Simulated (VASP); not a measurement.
# Sb2AsS2 (P1) in VASP: single point with r2SCAN

Aim: the single point of Sb2AsS2 with r2SCAN.

Program: VASP 6.6.1. These are calculated values, not measurements. Logs are shortened: lines on timing, memory, paths and dates and some standing lists are left out, and cuts for length are marked.

## Step 1: The structure

The typed cell holds 10 atoms: a = 3.998 Å, b = 5.867 Å, c = 11.034 Å, α = 94.45°, β = 82.32°, γ = 111.34°.

The cell was built by a generator and needn't be a form met in nature.

## Step 2: Single point, r2SCAN

POSCAR

```
Sb2AsS2
1.0
   -0.0505670500      3.9966764100      0.0944255800
    5.4909714900     -2.0669922000      0.0225274600
   -0.2198120100      1.7295046600    -10.8949251700
Sb As S
4 2 4
Direct
    0.8368740000      0.7408420000      0.8131540000
    0.0789590000      0.2501800000      0.1687290000
    0.8195830000      0.2131060000      0.5757640000
    0.2331680000      0.6917640000      0.3829790000
    0.2955190000      0.7479530000      0.9869560000
    0.5443140000      0.2217420000      0.0227970000
    0.2181890000      0.2038950000      0.7925710000
    0.8860580000      0.8447280000      0.2579780000
    0.6009260000      0.8014770000      0.6101830000
    0.4540880000      0.3054880000      0.4139240000
```

INCAR.step1

```
SYSTEM = Sb2AsS2
PREC     = Accurate       ! precision mode
ENCUT    = 520            ! plane-wave cutoff, eV
ISMEAR   = 1              ! smearing method
SIGMA    = 0.041          ! smearing width, eV
LREAL    = .False.        ! projectors in reciprocal space
LASPH    = .True.         ! aspherical terms in the spheres
NELM     = 100            ! most SCF steps
NBANDS   = 38             ! bands
GGA      = PE             ! functional
ALGO     = Normal         ! electronic algorithm
EDIFF    = 1E-4           ! SCF threshold, eV
LWAVE    = .True.         ! write WAVECAR
LCHARG   = .False.        ! write CHGCAR
```

INCAR.step2

```
SYSTEM = Sb2AsS2
PREC     = Accurate       ! precision mode
ENCUT    = 520            ! plane-wave cutoff, eV
EDIFF    = 1E-7           ! SCF threshold, eV
ISMEAR   = 1              ! smearing method
SIGMA    = 0.041          ! smearing width, eV
LREAL    = .False.        ! projectors in reciprocal space
LASPH    = .True.         ! aspherical terms in the spheres
NELM     = 100            ! most SCF steps
ALGO     = Normal         ! electronic algorithm
ISIF     = 2              ! what is computed and relaxed
LWAVE    = .False.        ! write WAVECAR
LCHARG   = .False.        ! write CHGCAR
METAGGA  = R2SCAN         ! meta-GGA
LMIXTAU  = .True.       
NBANDS   = 38             ! bands
ISTART   = 1
```

KPOINTS

```
Automatic mesh
0
Gamma
  5 4 2
  0.5 0 0
```

Potentials or basis: VASP PAW PBE potentials, release 64 (Sb, As, S).

Launch:

```sh
$ cat potpaw_PBE.64/Sb/POTCAR potpaw_PBE.64/As/POTCAR potpaw_PBE.64/S/POTCAR > POTCAR
$ cp INCAR.step1 INCAR
$ mpirun -np 1 vasp_std > vasp.out
$ cp INCAR.step2 INCAR
$ mpirun -np 1 vasp_std > vasp.out
```

OUTCAR:

```text
SYSTEM = Sb2AsS2
   PREC = Accurate
   ENCUT = 520
   EDIFF = 1E-7
   ISMEAR = 1
   LREAL = .False.
   LASPH = .True.
   NELM = 100
   ISIF = 2
   METAGGA = R2SCAN
   ISTART = 1

 ion  position               nearest neighbor table
   1  0.837  0.741  0.813-   7 2.60   9 2.64   5 2.70   5 2.81   7 3.23
   2  0.079  0.250  0.169-   6 2.34   8 2.46   6 2.79  10 3.20   4 3.31
   3  0.820  0.213  0.576-   9 2.29  10 2.65  10 2.80   7 3.06   7 3.15   4 3.43
   4  0.233  0.692  0.383-   8 2.50   8 2.65  10 2.77   9 2.98  10 3.11   2 3.31   3 3.43
   5  0.296  0.748  0.987-   6 2.61   1 2.70   1 2.81
   6  0.544  0.222  0.023-   2 2.34   5 2.61   2 2.79
   7  0.218  0.204  0.793-   1 2.60   3 3.06   3 3.15   1 3.23
   8  0.886  0.845  0.258-   2 2.46   4 2.50   4 2.65
   9  0.601  0.801  0.610-   3 2.29   1 2.64   4 2.98
  10  0.454  0.305  0.414-   3 2.65   4 2.77   3 2.80   4 3.11   2 3.20

  LATTYP: Found a triclinic cell.
 ALAT       =     5.7736781721
 B/A-ratio  =     1.3879431700
 C/A-ratio  =     2.2407596217
 COS(alpha) =     0.0065519474
 COS(beta)  =     0.2584614592
 COS(gamma) =     0.8814728799

  Lattice vectors:

 A1 = (  -5.4404044400,  -1.9296842100,  -0.1169530400)
 A2 = (  -5.3898373900,  -5.9263606200,  -0.2113786200)
 A3 = (  -5.3217265300,   4.3341639500,  10.9668232900)

Analysis of symmetry for initial positions (statically):
=====================================================================
 Subroutine PRICEL returns:
 Original cell was already a primitive cell.

 Routine SETGRP: Setting up the symmetry group for a
 triclinic supercell.

 Subroutine GETGRP returns: Found  1 space group operations
 (whereof  1 operations were pure point group operations)
 out of a pool of  2 trial point group operations.

The static configuration has the point symmetry C_1 .

Analysis of symmetry for dynamics (positions and initial velocities):
=====================================================================
 Subroutine PRICEL returns:
 Original cell was already a primitive cell.

 Routine SETGRP: Setting up the symmetry group for a
 triclinic supercell.

 Subroutine GETGRP returns: Found  1 space group operations
 (whereof  1 operations were pure point group operations)
 out of a pool of  2 trial point group operations.

The dynamic configuration has the point symmetry C_1 .

 Subroutine INISYM returns: Found  1 space group operations
 (whereof  1 operations are pure point group operations),
 and found     1 'primitive' translations

----------------------------------------------------------------------------------------

                                     Primitive cell

  volume of cell :     238.7933

  direct lattice vectors                    reciprocal lattice vectors
    -0.050567050  3.996676410  0.094425580     0.094143189  0.250504383  0.037866685
     5.490971490 -2.066992200  0.022527460     0.183031925  0.002394037 -0.003312746
    -0.219812010  1.729504660-10.894925170     0.001194388  0.002176055 -0.091464515

  length of vectors
     3.998111497  5.867174119 11.033535161     0.270276288  0.183077556  0.091498193

  position of ions in fractional coordinates (direct lattice)
     0.836874000  0.740842000  0.813154000
     0.078959000  0.250180000  0.168729000
     0.819583000  0.213106000  0.575764000
     0.233168000  0.691764000  0.382979000
     0.295519000  0.747953000  0.986956000
     0.544314000  0.221742000  0.022797000
     0.218189000  0.203895000  0.792571000
     0.886058000  0.844728000  0.257978000
     0.600926000  0.801477000  0.610183000
     0.454088000  0.305488000  0.413924000

  ion indices of the primitive-cell ions
   primitive index   ion index
                 1           1
                 2           2
                 3           3
                 4           4
                 5           5
                 6           6
                 7           7
                 8           8
                 9           9
                10          10

----------------------------------------------------------------------------------------

 KPOINTS: Automatic mesh

Automatic generation of k-mesh.
 Grid dimensions read from file:
 generate k-points for:    5    4    2

 Generating k-lattice:

  Cartesian coordinates                     Fractional coordinates (reciprocal lattice)
     0.018828638  0.050100877  0.007573337     0.200000000 -0.000000000  0.000000000
     0.045757981  0.000598509 -0.000828186     0.000000000  0.250000000  0.000000000
     0.000597194  0.001088027 -0.045732257     0.000000000 -0.000000000  0.500000000

  Length of vectors
     0.054055258  0.045769389  0.045749096

  Shift w.r.t. Gamma in fractional coordinates (k-lattice)
     0.500000000  0.000000000  0.000000000

 Subroutine IBZKPT returns following result:
 ===========================================

 Found     22 irreducible k-points:

 Following reciprocal coordinates:
            Coordinates               Weight
  0.100000 -0.000000 -0.000000      2.000000
  0.300000  0.000000  0.000000      2.000000
  0.500000  0.000000 -0.000000      1.000000
  0.100000  0.250000 -0.000000      2.000000
  0.300000  0.250000  0.000000      2.000000
  0.500000  0.250000 -0.000000      2.000000
[... 14 lines left out ...]
  0.300000  0.500000  0.500000      2.000000
  0.500000  0.500000  0.500000      1.000000
   k-points           NKPTS =     22   k-points in BZ     NKDIM =     22   number of bands    NBANDS=     38
   number of dos      NEDOS =    301   number of ions     NIONS =     10
   total plane-waves  NPLWV = 120960
   dimension x,y,z NGX =    30 NGY =   48 NGZ =   84
   dimension x,y,z NGXF=    60 NGYF=   96 NGZF=  168
   ions per type =               4   2   4
   NGX,Y,Z   is equivalent  to a cutoff of  12.47, 13.60, 12.66 a.u.
   NGXF,Y,Z  is equivalent  to a cutoff of  24.95, 27.20, 25.31 a.u.
 SYSTEM =  Sb2AsS2
   PREC   = accura    normal or accurate (medium, high low for compatibility)
   ISTART =      1    job   : 0-new  1-cont  2-samecut
   ICHARG =      0    charge: 1-file 2-atom 10-const
   ISPIN  =      1    spin polarized calculation?
   LNONCOLLINEAR =      F non collinear calculations
   LSORBIT =      F    spin-orbit coupling
   LASPH  =      T    aspherical Exc in radial PAW
   ENCUT  =  520.0 eV  38.22 Ry    6.18 a.u.   7.43 10.91 20.52*2*pi/ulx,y,z
   NELM   =    100;   NELMIN=  2; NELMDL=  0     # of ELM steps
   EDIFF  = 0.1E-06   stopping-criterion for ELM
   LREAL  =      F    real-space projection
   EDIFFG = 0.1E-05   stopping-criterion for IOM
   NSW    =      0    number of steps for IOM
   IBRION =     -1    ionic relax: 0-MD 1-quasi-New 2-CG
   NFREE  =      0    steps in history (QN), initial steepest desc. (CG)
   ISIF   =      2    stress and relaxation
   ISYM   =      2    0-nonsym 1-usesym 2-fastsym
   POTIM  = 0.5000    time-step for ionic-motion
   TEBEG  =    0.0;   TEEND  =   0.0 temperature during run
   PSTRESS=    0.0 pullay stress
   NELECT =      54.0000    total number of electrons
   NUPDOWN=      -1.0000    fix difference up-down
   EMIN   =  10.00;   EMAX   =-10.00  energy-range for DOS
   EFERMI =   0.00;   METHOD = LEGACY
   ISMEAR =     1;   SIGMA  =   0.04  broadening in eV -4-tet -1-fermi 0-gaus
   EFERMI_NEDOS =   21; number of points for ismear=-14 and -15
   IALGO  =     38    algorithm
   IMIX   =      4    mixing-type and parameters
     AMIX     =   0.40;   BMIX     =  1.00
     AMIX_MAG =   1.60;   BMIX_MAG =  1.00
  volume/ion in A,a.u.               =      23.88       161.15
  Fermi-wavevector in a.u.,A,eV,Ry     =   0.997391  1.884795 13.534918  0.994788
  Thomas-Fermi vector in A             =   2.129544
   LORBIT       =      0    0 simple, 1 ext, 2 COOP (PROOUT), +10 PAW based schemes
   METAGGA = R2SCAN    functional components
   LHFCALC =     F    Hartree Fock is set to
   AEXX    =    0.0000 exact exchange contribution
   IVDW    =     0    specifies the selected vdW correction
   LEPSILON=     F    determine dielectric tensor
   LRPA    =     F    only Hartree local field effects (RPA)
 non-spin polarized calculation
 Methfessel and Paxton  Order N= 1 SIGMA  =   0.04
  energy-cutoff  :      520.00
  volume of cell :      238.79
 maximum number of plane-waves:      6450
 NGX is ok and might be reduce to    30
   NGX = 15   NGY = 21   NGZ = 41

 number of electron      54.0000001 magnetization

 Free energy of the ion-electron system (eV)
  ---------------------------------------------------
  ext. energy  EPLUGINS =         0.00000000
  ---------------------------------------------------
  free energy    TOTEN  =      -163.17063761 eV

  energy without entropy =     -163.17065032  energy(sigma->0) =     -163.17064185

 E-fermi :   6.1286     XC(G=0): -10.1843

 val. band max:        6.1026843701   @ k =   0.1000   0.2500   0.5000
 cond. band min:       6.1512635729   @ k =   0.5000   0.5000   0.5000
 fundamental gap:      0.0485792028
 Fermi energy:         6.1285856195

 k-point     1 :       0.1000   -0.0000   -0.0000
  band No.  band energies     occupation
      1      -9.5707      2.00000
      2      -8.7016      2.00000
      3      -7.8951      2.00000
      4      -7.2932      2.00000
      5      -6.4299      2.00000
      6      -5.1261      2.00000
[... 30 lines left out ...]
     37      10.2132      0.00000
     38      10.4832      0.00000

 k-point     2 :       0.3000    0.0000    0.0000
  band No.  band energies     occupation
      1      -9.0297      2.00000
      2      -8.4138      2.00000
      3      -7.4671      2.00000
      4      -7.1187      2.00000
      5      -6.3206      2.00000
      6      -4.8049      2.00000
[... 30 lines left out ...]
     37      10.3359      0.00000
     38      10.5446      0.00000
[... 777 lines left out ...]
     37      10.3168      0.00000
     38      10.7315      0.00000

 k-point    22 :       0.5000    0.5000    0.5000
  band No.  band energies     occupation
      1      -8.5807      2.00000
      2      -8.2140      2.00000
      3      -7.2697      2.00000
      4      -6.7513      2.00000
      5      -6.2721      2.00000
      6      -5.1495      2.00000
[... 30 lines left out ...]
     37      10.2665      0.00000
     38      10.7739      0.00000

------------------------ aborting loop because EDIFF is reached ----------------------------------------

  FORCE on cell =-STRESS in cart. coord.  units (eV):
  Direction    XX          YY          ZZ          XY          YZ          ZX
  --------------------------------------------------------------------------------------
  -------------------------------------------------------------------------------------
  Total        2.3354847      6.7621798      8.3081865     -1.8437657      0.3546631     -0.8018153
  in kB       15.6698720     45.3706643     55.7435543    -12.3706963      2.3796025     -5.3797585
  external PRESSURE =      38.9280302 kB  Pullay stress =       0.0000000 kB

 VOLUME and BASIS-vectors are now :
 -----------------------------------------------------------------------------
  energy-cutoff  :      520.00
  volume of cell :      238.79
      direct lattice vectors                 reciprocal lattice vectors
    -0.050567050  3.996676410  0.094425580     0.094143189  0.250504383  0.037866685
     5.490971490 -2.066992200  0.022527460     0.183031925  0.002394037 -0.003312746
    -0.219812010  1.729504660-10.894925170     0.001194388  0.002176055 -0.091464515

 POSITION                                       TOTAL-FORCE (eV/Angst)
 -----------------------------------------------------------------------------------
      3.84688      3.21975     -8.76354         0.753583      0.832389     -0.695361
      1.33265      0.09027     -1.82520         1.391917     -2.977922     -2.723829
      1.00216      3.83091     -6.19072         1.753991      0.192418     -1.516643
      3.70248      0.16439     -4.13493        -0.414832      0.793480     -0.234985
      3.87510      1.34203    -10.70806         0.892666      0.164344      0.182638
      1.18504      1.75654     -0.19198        -1.301473      2.906986      2.974621
      0.93433      1.82134     -8.60981        -0.567789     -0.311034      0.484161
      4.53687      2.24142     -2.70795        -0.523035     -1.366574      0.541323
      4.23637      1.80037     -6.57310        -1.288404     -0.428406      1.132259
      1.56348      1.89928     -4.45991        -0.696625      0.194319     -0.144185
 -----------------------------------------------------------------------------------
    total drift:                               -0.001083     -0.000205      0.000833

  FREE ENERGIE OF THE ION-ELECTRON SYSTEM (eV)
  ---------------------------------------------------
  free  energy   TOTEN  =      -163.1706376146 eV

  energy  without entropy=     -163.1706503248  energy(sigma->0) =     -163.17064185
```

Wall time 7.5 min (1 thread of Intel Xeon 6975P-C (Granite Rapids), shared host); peak memory 0.47 GiB.

Results:

```
Free energy            : -163.1706 eV
Pressure               : 3.9 GPa
Largest force          : 4.358 eV/Å
Band gap on the k mesh : 0.05 eV, indirect (least direct gap 0.53 eV)
```

Forces on the atoms (eV/Å):
```
Sb   0.754  0.832 -0.695
Sb   1.392 -2.978 -2.724
Sb   1.754  0.192 -1.517
Sb  -0.415  0.793 -0.235
As   0.893  0.164  0.183
As  -1.301  2.907  2.975
S   -0.568 -0.311  0.484
S   -0.523 -1.367  0.541
S   -1.288 -0.428  1.132
S   -0.697  0.194 -0.144
```

Levels at points of the mesh, in eV from the valence-band top:
| k point | band 23 | band 24 | band 25 | band 26 | band 27 | band 28 | band 29 | band 30 | band 31 | band 32 |
| --- | --- | --- | --- | --- | --- | --- | --- | --- | --- | --- |
| (0.50, 0.00, 0.00) | -2.08 | -1.70 | -1.35 | -0.83 | -0.73 | 0.69 | 1.05 | 1.65 | 1.80 | 1.99 |
| (0.50, 0.50, 0.00) | -2.21 | -1.89 | -1.48 | -1.13 | -0.66 | 0.48 | 1.09 | 1.82 | 2.00 | 2.39 |
| (0.50, 0.00, 0.50) | -1.88 | -1.67 | -1.60 | -1.09 | -0.92 | 0.98 | 1.46 | 1.78 | 1.89 | 1.94 |
| (0.50, 0.50, 0.50) | -2.08 | -1.72 | -1.66 | -1.05 | -0.63 | 0.05 | 0.84 | 1.69 | 2.10 | 2.54 |

Caveat: the PAW data sets were made with another functional, which shifts forces and pressure a little; spin-orbit coupling is left out, which moves the levels of the heavy elements. A k mesh can miss the band edges.
